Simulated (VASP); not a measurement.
Method: r2SCAN meta-GGA, VASP's PBE PAW potentials (set 64) (plane waves; VASP).

A VASP calculation is set up with these files.

INCAR:
```
! general
SYSTEM   =  BaS2
PREC     =  Accurate
ENCUT    =  400
LREAL    =  .FALSE.
LASPH    =  .TRUE.

! electronic loop
EDIFF    =  1E-6
NELM     =  100
ALGO     =  Normal
LMAXMIX  =  4
LMIXTAU  =  .TRUE.

! smearing
ISMEAR   =  0
SIGMA    =  0.05

! functional
METAGGA  =  R2SCAN

! ions
IBRION   =  2
NSW      =  60
ISIF     =  3
EDIFFG   =  -0.02

! output
LWAVE    =  .FALSE.
LCHARG   =  .FALSE.
```

POSCAR:
```
BaS2
1.0
  4.6043316182  -2.3708598291  -0.0091600084
  4.6043316182   2.3708598291  -0.0091600084
 -4.2107847046   0.0000000000   7.9249755273
Ba S
2 4
direct
  0.1421312443   0.8578687557   0.2500000000
  0.8578687557   0.1421312443   0.7500000000
  0.4841595297   0.1952695519   0.9790873950
  0.5158404703   0.8047304481   0.0209126050
  0.8047304481   0.5158404703   0.5209126050
  0.1952695519   0.4841595297   0.4790873950
```

KPOINTS:
```
kpoints
0
G
5 5 3
0 0 0
```

POTCAR, in this order: Ba_sv S (PBE.64 set). Program: vasp_std.

What VASP printed:

OUTCAR:
```
 ion  position               nearest neighbor table
   1  0.142  0.858  0.250-   6 3.13   4 3.13   3 3.21   5 3.21   4 3.21   6 3.21   5 3.22   3 3.22
                             2 4.69   2 4.69
   2  0.858  0.142  0.750-   3 3.13   5 3.13   4 3.21   6 3.21   3 3.21   5 3.21   4 3.22   6 3.22
                             1 4.69   1 4.69
   3  0.484  0.195  0.979-   4 2.11   2 3.13   1 3.21   2 3.21   1 3.22
   4  0.516  0.805  0.021-   3 2.11   1 3.13   2 3.21   1 3.21   2 3.22
   5  0.805  0.516  0.521-   6 2.11   2 3.13   1 3.21   2 3.21   1 3.22
   6  0.195  0.484  0.479-   5 2.11   1 3.13   2 3.21   1 3.21   2 3.22
  LATTYP: Found a base centered monoclinic cell.
 ALAT       =     9.2086814596
 B/A-ratio  =     0.5149184147
 C/A-ratio  =     0.9745349724
 COS(beta)  =    -0.4709668786
 Subroutine PRICEL returns:
 Original cell was already a primitive cell.
 Subroutine GETGRP returns: Found  4 space group operations
The static configuration has the point symmetry S_2 .
 The point group associated with its full space group is C_2h.
The dynamic configuration has the point symmetry S_2 .
 Subroutine INISYM returns: Found  4 space group operations
 Subroutine IBZKPT returns following result:
 Found     24 irreducible k-points:

 Following reciprocal coordinates:
            Coordinates               Weight
  0.000000  0.000000  0.000000      1.000000
  0.200000  0.000000 -0.000000      4.000000
  0.400000 -0.000000  0.000000      4.000000
  0.200000  0.200000  0.000000      2.000000
  0.400000  0.200000  0.000000      4.000000
 -0.400000  0.200000  0.000000      4.000000
 -0.200000  0.200000  0.000000      2.000000
  0.400000  0.400000  0.000000      2.000000
 -0.400000  0.400000  0.000000      2.000000
  0.000000  0.000000  0.333333      2.000000
  0.200000  0.000000  0.333333      4.000000
  0.400000 -0.000000  0.333333      4.000000
 -0.400000 -0.000000  0.333333      4.000000
 -0.200000 -0.000000  0.333333      4.000000
...
```

### OSZICAR
```
...
DAV:   2    -0.851309194814E+02   -0.28987E+03   -0.28522E+03  1900   0.253E+02
DAV:   3    -0.104830807474E+03   -0.19700E+02   -0.19642E+02  1542   0.725E+01
DAV:   4    -0.105391740423E+03   -0.56093E+00   -0.56039E+00  2040   0.114E+01
DAV:   5    -0.105395979178E+03   -0.42388E-02   -0.42376E-02  1628   0.111E+00    0.144E+01
DAV:   6    -0.100201025148E+03    0.51950E+01   -0.27440E+00  1554   0.853E+00    0.106E+01
DAV:   7    -0.893842941160E+02    0.10817E+02   -0.39251E+00  1528   0.116E+01    0.232E+00
DAV:   8    -0.941653478513E+02   -0.47811E+01   -0.21364E+00  1386   0.103E+01    0.760E-01
DAV:   9    -0.946203828588E+02   -0.45504E+00   -0.23351E-01  1752   0.293E+00    0.886E-01
DAV:  10    -0.946506046304E+02   -0.30222E-01   -0.12229E-01  1298   0.301E+00    0.551E-01
DAV:  11    -0.947042172737E+02   -0.53613E-01   -0.50633E-02  1472   0.170E+00    0.305E-01
DAV:  12    -0.946574790557E+02    0.46738E-01   -0.23368E-02  1318   0.116E+00    0.128E-01
DAV:  13    -0.947103312467E+02   -0.52852E-01   -0.11152E-02  1290   0.872E-01    0.104E-01
DAV:  14    -0.947165622351E+02   -0.62310E-02   -0.12719E-03  1582   0.310E-01    0.708E-02
DAV:  15    -0.947208378140E+02   -0.42756E-02   -0.16274E-03  1404   0.321E-01    0.261E-02
DAV:  16    -0.947213725915E+02   -0.53478E-03   -0.18319E-04  1546   0.111E-01    0.357E-02
DAV:  17    -0.947216415714E+02   -0.26898E-03   -0.13031E-04  1356   0.877E-02    0.131E-02
DAV:  18    -0.947216521369E+02   -0.10565E-04   -0.16459E-05  1470   0.309E-02    0.323E-03
DAV:  19    -0.947216716585E+02   -0.19522E-04   -0.18612E-05  1308   0.363E-02    0.328E-03
DAV:  20    -0.947216736261E+02   -0.19675E-05   -0.32056E-06  1144   0.147E-02    0.260E-03
DAV:  21    -0.947216745175E+02   -0.89148E-06   -0.77002E-07   882   0.705E-03
   1 F= -.94721675E+02 E0= -.94721675E+02  d E =-.947217E+02
       N       E                     dE             d eps       ncg     rms          rms(c)
DAV:   1    -0.950547506574E+02   -0.33308E+00   -0.11369E+01  1348   0.192E+01    0.359E+00
DAV:   2    -0.948218362167E+02    0.23291E+00   -0.56518E-01  1360   0.419E+00    0.186E+00
DAV:   3    -0.947555078691E+02    0.66328E-01   -0.27188E-01  1458   0.268E+00    0.576E-01
DAV:   4    -0.947611871788E+02   -0.56793E-02   -0.18940E-02  1714   0.895E-01    0.515E-01
DAV:   5    -0.947466682656E+02    0.14519E-01   -0.13930E-02  1260   0.960E-01    0.252E-01
DAV:   6    -0.947623372738E+02   -0.15669E-01   -0.18644E-02  1378   0.972E-01    0.698E-02
DAV:   7    -0.947629178353E+02   -0.58056E-03   -0.11901E-03  1870   0.213E-01    0.637E-02
DAV:   8    -0.947625321813E+02    0.38565E-03   -0.18178E-04  1374   0.124E-01    0.842E-02
DAV:   9    -0.947628176243E+02   -0.28544E-03   -0.91730E-04  1596   0.161E-01    0.594E-02
DAV:  10    -0.947630155964E+02   -0.19797E-03   -0.23939E-04  1464   0.109E-01    0.327E-02
DAV:  11    -0.947630134749E+02    0.21216E-05   -0.75820E-06  1550   0.199E-02    0.249E-02
DAV:  12    -0.947630144354E+02   -0.96056E-06   -0.17726E-06  1144   0.944E-03
   2 F= -.94763014E+02 E0= -.94763014E+02  d E =-.413399E-01
       N       E                     dE             d eps       ncg     rms          rms(c)
DAV:   1    -0.947694063261E+02   -0.63929E-02   -0.20474E-01  1328   0.260E+00    0.502E-01
DAV:   2    -0.947647116505E+02    0.46947E-02   -0.98421E-03  1320   0.558E-01    0.247E-01
DAV:   3    -0.947637195028E+02    0.99215E-03   -0.50185E-03  1420   0.369E-01    0.889E-02
DAV:   4    -0.947637949851E+02   -0.75482E-04   -0.32025E-04  1704   0.117E-01    0.787E-02
DAV:   5    -0.947636976759E+02    0.97309E-04   -0.23252E-04  1258   0.121E-01    0.366E-02
DAV:   6    -0.947638622695E+02   -0.16459E-03   -0.32436E-04  1452   0.124E-01    0.129E-02
DAV:   7    -0.947638754289E+02   -0.13159E-04   -0.21397E-05  1868   0.295E-02    0.106E-02
DAV:   8    -0.947638643750E+02    0.11054E-04   -0.48407E-06  1324   0.202E-02    0.145E-02
DAV:   9    -0.947638764127E+02   -0.12038E-04   -0.16470E-05  1578   0.219E-02    0.800E-03
DAV:  10    -0.947638804039E+02   -0.39912E-05   -0.46877E-06  1384   0.158E-02    0.453E-03
DAV:  11    -0.947638804993E+02   -0.95399E-07   -0.21599E-07   670   0.375E-03
   3 F= -.94763880E+02 E0= -.94763880E+02  d E =-.422060E-01
       N       E                     dE             d eps       ncg     rms          rms(c)
DAV:   1    -0.947663892690E+02   -0.25089E-02   -0.10797E+00  1252   0.490E+00    0.124E+00
DAV:   2    -0.947688448814E+02   -0.24556E-02   -0.60366E-02  1680   0.129E+00    0.232E-01
DAV:   3    -0.947683273899E+02    0.51749E-03   -0.38426E-03  1596   0.366E-01    0.190E-01
DAV:   4    -0.947680843627E+02    0.24303E-03   -0.10671E-03  1638   0.191E-01    0.167E-01
DAV:   5    -0.947668587686E+02    0.12256E-02   -0.13381E-03  1282   0.290E-01    0.463E-02
DAV:   6    -0.947680537037E+02   -0.11949E-02   -0.12245E-03  1278   0.272E-01    0.192E-02
DAV:   7    -0.947681407031E+02   -0.86999E-04   -0.68639E-05  1434   0.668E-02    0.638E-03
DAV:   8    -0.947681340414E+02    0.66617E-05   -0.15498E-05  1578   0.326E-02    0.270E-03
DAV:   9    -0.947681428487E+02   -0.88073E-05   -0.59066E-06  1218   0.206E-02    0.124E-03
DAV:  10    -0.947681428309E+02    0.17793E-07   -0.30999E-07   866   0.478E-03
   4 F= -.94768143E+02 E0= -.94768143E+02  d E =-.426233E-02
       N       E                     dE             d eps       ncg     rms          rms(c)
DAV:   1    -0.947688301087E+02   -0.68726E-03   -0.87074E-02  1252   0.140E+00    0.325E-01
DAV:   2    -0.947690033936E+02   -0.17328E-03   -0.50560E-03  1680   0.367E-01    0.742E-02
DAV:   3    -0.947689588801E+02    0.44513E-04   -0.32509E-04  1592   0.107E-01    0.696E-02
DAV:   4    -0.947689479005E+02    0.10980E-04   -0.75979E-05  1638   0.510E-02    0.604E-02
DAV:   5    -0.947687993741E+02    0.14853E-03   -0.15171E-04  1272   0.951E-02    0.196E-02
DAV:   6    -0.947689514237E+02   -0.15205E-03   -0.14700E-04  1276   0.929E-02    0.396E-03
DAV:   7    -0.947689598698E+02   -0.84461E-05   -0.52213E-06  1494   0.180E-02    0.208E-03
DAV:   8    -0.947689600158E+02   -0.14604E-06   -0.89633E-07  1008   0.803E-03
   5 F= -.94768960E+02 E0= -.94768960E+02  d E =-.507952E-02
       N       E                     dE             d eps       ncg     rms          rms(c)
DAV:   1    -0.947699408941E+02   -0.98102E-03   -0.61919E-02  1252   0.129E+00    0.167E-01
DAV:   2    -0.947696663636E+02    0.27453E-03   -0.20871E-03  1608   0.275E-01    0.795E-02
DAV:   3    -0.947696010486E+02    0.65315E-04   -0.29588E-04  1568   0.109E-01    0.423E-02
DAV:   4    -0.947695713884E+02    0.29660E-04   -0.13273E-04  1590   0.766E-02    0.209E-02
DAV:   5    -0.947695819530E+02   -0.10565E-04   -0.35773E-05  1402   0.475E-02    0.934E-03
DAV:   6    -0.947695817361E+02    0.21686E-06   -0.17659E-05  1366   0.341E-02    0.453E-03
DAV:   7    -0.947695862110E+02   -0.44749E-05   -0.58390E-06  1320   0.198E-02    0.171E-03
DAV:   8    -0.947695861271E+02    0.83945E-07   -0.97800E-07   958   0.787E-03
   6 F= -.94769586E+02 E0= -.94769586E+02  d E =-.626111E-03
       N       E                     dE             d eps       ncg     rms          rms(c)
DAV:   1    -0.947709053153E+02   -0.13191E-02   -0.16286E-01  1252   0.209E+00    0.269E-01
DAV:   2    -0.947701753406E+02    0.72997E-03   -0.54795E-03  1608   0.446E-01    0.129E-01
DAV:   3    -0.947700004682E+02    0.17487E-03   -0.78037E-04  1574   0.176E-01    0.687E-02
DAV:   4    -0.947699248189E+02    0.75649E-04   -0.34635E-04  1590   0.123E-01    0.337E-02
DAV:   5    -0.947699526526E+02   -0.27834E-04   -0.94887E-05  1406   0.776E-02    0.147E-02
DAV:   6    -0.947699557051E+02   -0.30525E-05   -0.45081E-05  1342   0.548E-02    0.718E-03
DAV:   7    -0.947699666034E+02   -0.10898E-04   -0.15550E-05  1322   0.327E-02    0.271E-03
DAV:   8    -0.947699672699E+02   -0.66651E-06   -0.28034E-06  1316   0.133E-02
   7 F= -.94769967E+02 E0= -.94769967E+02  d E =-.100725E-02
```

File OUTCAR:
```
------------------------ aborting loop because EDIFF is reached ----------------------------------------
  FORCE on cell =-STRESS in cart. coord.  units (eV):
  Direction    XX          YY          ZZ          XY          YZ          ZX
  --------------------------------------------------------------------------------------
  Total       -0.0424990     -0.0264251     -0.0936632      0.0000000      0.0000000      0.0083596
  in kB       -0.3759218     -0.2337417     -0.8284913      0.0000000      0.0000000      0.0739445
  external PRESSURE =      -0.4793849 kB  Pullay stress =       0.0000000 kB
  volume of cell :      181.13
      direct lattice vectors                 reciprocal lattice vectors
     4.682486948 -2.404985563 -0.000008348     0.106780965 -0.207901456  0.056644985
     4.682486948  2.404985563 -0.000008348     0.106780965  0.207901456  0.056644985
    -4.266194286  0.000000000  8.042165394     0.000000222  0.000000000  0.124344738
 POSITION                                       TOTAL-FORCE (eV/Angst)
 -----------------------------------------------------------------------------------
      3.61594      1.72045      2.01053         0.000000     -0.008743      0.000000
      1.48284     -1.72045      6.03162         0.000000      0.008743      0.000000
     -1.00984     -0.70406      7.87852        -0.001968     -0.003894     -0.000282
      6.10862      0.70406      0.16363         0.001968      0.003894      0.000282
      3.97552     -0.70406      4.18472         0.001968     -0.003894      0.000282
      1.12326      0.70406      3.85743        -0.001968      0.003894     -0.000282
 -----------------------------------------------------------------------------------
    total drift:                                0.000000      0.000000     -0.000000
  FREE ENERGIE OF THE ION-ELECTRON SYSTEM (eV)
  ---------------------------------------------------
  free  energy   TOTEN  =       -94.7699672699 eV

  energy  without entropy=      -94.7699672699  energy(sigma->0) =      -94.76996727

 reached required accuracy - stopping structural energy minimisation
```
(Selected blocks of OUTCAR.)

**CONTCAR**
```
BaS2
   1.00000000000000
     4.6824869483980427   -2.4049855630348116   -0.0000083480175399
     4.6824869483980427    2.4049855630348116   -0.0000083480175399
    -4.2661942858549544    0.0000000000000000    8.0421653937745958
  Ba              S
     2     4
Direct
     0.1423159314574726    0.8576840685425274    0.2500000000000000
     0.8576840685425274    0.1423159314574726    0.7500000000000000
     0.4848208159335691    0.1920721917147334    0.9796516811546442
     0.5151791840664308    0.8079278082852666    0.0203483188453557
     0.8079278082852666    0.5151791840664308    0.5203483188453558
     0.1920721917147334    0.4848208159335691    0.4796516811546443
```

OUTCAR:
```
 val. band max:        1.9646248233   @ k =   0.4000  -0.0000   0.3333

 cond. band min:       4.2383200024   @ k =   0.4000   0.4000   0.0000


 Fermi energy:         2.2539159123

 k-point     1 :       0.0000    0.0000    0.0000
  band No.  band energies     occupation
      1     -25.5646      2.00000
      2     -25.5463      2.00000
      3     -12.9305      2.00000
      4     -12.5851      2.00000
      5     -10.3978      2.00000
      6     -10.3589      2.00000
      7     -10.3574      2.00000
      8     -10.3270      2.00000
      9     -10.3139      2.00000
     10      -9.8526      2.00000
     11      -8.0814      2.00000
     12      -7.9699      2.00000
     13      -2.9167      2.00000
     14      -2.8534      2.00000
     15      -1.8421      2.00000
     16      -1.0363      2.00000
     17      -0.6916      2.00000
     18      -0.5316      2.00000
     19       0.9908      2.00000
     20       1.2281      2.00000
     21       1.6316      2.00000
     22       1.8727      2.00000
     23       5.1460      0.00000
     24       5.8463      0.00000
     25       5.9955      0.00000
     26       6.4249      0.00000

 k-point     2 :       0.2000    0.0000   -0.0000
  band No.  band energies     occupation
      1     -25.5595      2.00000
      2     -25.5446      2.00000
      3     -12.8206      2.00000
      4     -12.6513      2.00000
      5     -10.4867      2.00000
      6     -10.4373      2.00000
      7     -10.3834      2.00000
      8     -10.3300      2.00000
      9     -10.2023      2.00000
     10      -9.9816      2.00000
     11      -8.2129      2.00000
     12      -7.9663      2.00000
     13      -2.8906      2.00000
     14      -2.3865      2.00000
     15      -1.5215      2.00000
     16      -1.0917      2.00000
     17      -0.9308      2.00000
     18      -0.6868      2.00000
     19       1.0536      2.00000
     20       1.2805      2.00000
     21       1.6580      2.00000
     22       1.7942      2.00000
...
```

Energy and stress use the plane-wave basis of the starting cell. Unless said otherwise, spin-orbit coupling is left out, though it shifts the bands of the heavy elements here.

The structure comes from a computed database's BaS2 entry (C2/c); how it stands against other phases isn't given here. This run relaxes it. Symmetry was kept, so distortions that lower it aren't found. The start is the result of an earlier pass.
